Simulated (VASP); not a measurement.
Data:

```
CELL_PARAMETERS angstrom
      4.03866     0.00000     0.00000
      0.00000     4.03866     0.00000
      0.00000     0.00000     4.03866
ATOMIC_POSITIONS crystal
  Na 0.00000 0.00000 0.00000
  Ta 0.50000 0.50000 0.50000
  O  0.50000 0.00000 0.50000
  O  0.00000 0.50000 0.50000
  O  0.50000 0.50000 0.00000
```

All values below come from PBEsol GGA, VASP's PBE PAW potentials (set 64) (plane waves; VASP 6.6.1). Settings: 400 eV cut-off, 6×6×6 Γ-centred mesh, Gaussian smearing of 0.010 eV, potentials Na_pv Ta_pv O.

At this cut-off the stress carries a Pulay error, which pulls relaxed volumes low.

**Question.** Predict the energy per atom (σ→0), pressure.

**Answer.** 
```
Item                            Value
---------------------  --------------
energy per atom (σ→0)  -8.562 eV/atom
pressure                   -16.70 GPa
```

Only differences to runs with the same potentials and settings are physical.

The structure comes from a computed database's NaTaO3 entry (Pm-3m); how it stands against other phases isn't given here. The cell was not relaxed at this level.
